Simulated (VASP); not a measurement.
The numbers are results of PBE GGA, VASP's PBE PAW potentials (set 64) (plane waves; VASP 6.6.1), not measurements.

VASP ran on this input.

### POSCAR
```
Cu
1.0
  0.0000000000   1.8263663107   1.8263663107
  1.8263663107   0.0000000000   1.8263663107
  1.8263663107   1.8263663107   0.0000000000
Cu
1
Cartesian
  0.0000000000   0.0000000000   0.0000000000
```

**KPOINTS**
```
Automatic mesh
0
Gamma
15 15 15
0 0 0
```

### INCAR
```
ALGO = Normal
EDIFF = 1E-8
EDIFFG = -0.001
ENCUT = 400
GGA = PE
IBRION = 1
ISIF = 2
ISMEAR = 1
LASPH = .TRUE.
LCHARG = .FALSE.
LMAXMIX = 4
LREAL = .FALSE.
LWAVE = .FALSE.
NELM = 100
NSW = 30
PREC = Accurate
SIGMA = 0.1
SYSTEM = Cu
```

POTCAR, in this order: Cu (PBE.64 set). Program: vasp_std.

What VASP printed:

### OSZICAR
```
       N       E                     dE             d eps       ncg     rms          rms(c)
DAV:   1     0.312324771719E+02    0.31232E+02   -0.49332E+03  2217   0.169E+03
DAV:   2    -0.426176844532E+01   -0.35494E+02   -0.33772E+02  2162   0.182E+02
DAV:   3    -0.461509970435E+01   -0.35333E+00   -0.35237E+00  2661   0.259E+01
DAV:   4    -0.461745321760E+01   -0.23535E-02   -0.23533E-02  2683   0.187E+00
DAV:   5    -0.461748255536E+01   -0.29338E-04   -0.29337E-04  2565   0.166E-01    0.763E+00
DAV:   6    -0.412914852284E+01    0.48833E+00   -0.17455E+01  2279   0.955E+01    0.411E+00
DAV:   7    -0.373757500358E+01    0.39157E+00   -0.28147E+00  2305   0.382E+01    0.570E-01
DAV:   8    -0.372741075745E+01    0.10164E-01   -0.52196E-03  2410   0.122E+00    0.297E-01
DAV:   9    -0.372585837756E+01    0.15524E-02   -0.11133E-02  2405   0.224E+00    0.302E-02
DAV:  10    -0.372585989047E+01   -0.15129E-05   -0.55804E-05  3278   0.153E-01    0.614E-03
DAV:  11    -0.372585925557E+01    0.63490E-06   -0.36766E-07  2477   0.810E-03    0.660E-04
DAV:  12    -0.372585920696E+01    0.48602E-07   -0.46000E-08  1908   0.427E-03    0.149E-04
DAV:  13    -0.372585929092E+01   -0.83956E-07   -0.22072E-09  1303   0.101E-03    0.167E-05
DAV:  14    -0.372585929213E+01   -0.12096E-08   -0.22048E-10  1273   0.260E-04
   1 F= -.37258593E+01 E0= -.37258044E+01  d E =-.372586E+01
```

File OUTCAR:
```
------------------------ aborting loop because EDIFF is reached ----------------------------------------
  FORCE on cell =-STRESS in cart. coord.  units (eV):
  Direction    XX          YY          ZZ          XY          YZ          ZX
  --------------------------------------------------------------------------------------
  Total       -0.2260377     -0.2260377     -0.2260377     -0.0000000      0.0000000     -0.0000000
  in kB      -29.7233577    -29.7233577    -29.7233577     -0.0000000      0.0000000     -0.0000000
  external PRESSURE =     -29.7233577 kB  Pullay stress =       0.0000000 kB
  volume of cell :       12.18
      direct lattice vectors                 reciprocal lattice vectors
     0.000000000  1.826366311  1.826366311    -0.273767643  0.273767643  0.273767643
     1.826366311  0.000000000  1.826366311     0.273767643 -0.273767643  0.273767643
     1.826366311  1.826366311  0.000000000     0.273767643  0.273767643 -0.273767643
 POSITION                                       TOTAL-FORCE (eV/Angst)
 -----------------------------------------------------------------------------------
      0.00000      0.00000      0.00000        -0.000000     -0.000000      0.000000
 -----------------------------------------------------------------------------------
    total drift:                                0.000000      0.000000      0.000000
  FREE ENERGIE OF THE ION-ELECTRON SYSTEM (eV)
  ---------------------------------------------------
  free  energy   TOTEN  =        -3.7258592921 eV

  energy  without entropy=       -3.7256947296  energy(sigma->0) =       -3.72580444

 reached required accuracy - stopping structural energy minimisation
```
(Selected blocks of OUTCAR.)

The compound is Cu in the fcc structure. This cell is one point of a volume scan, at 1.02 of the reference volume. The start is the result of an earlier pass.
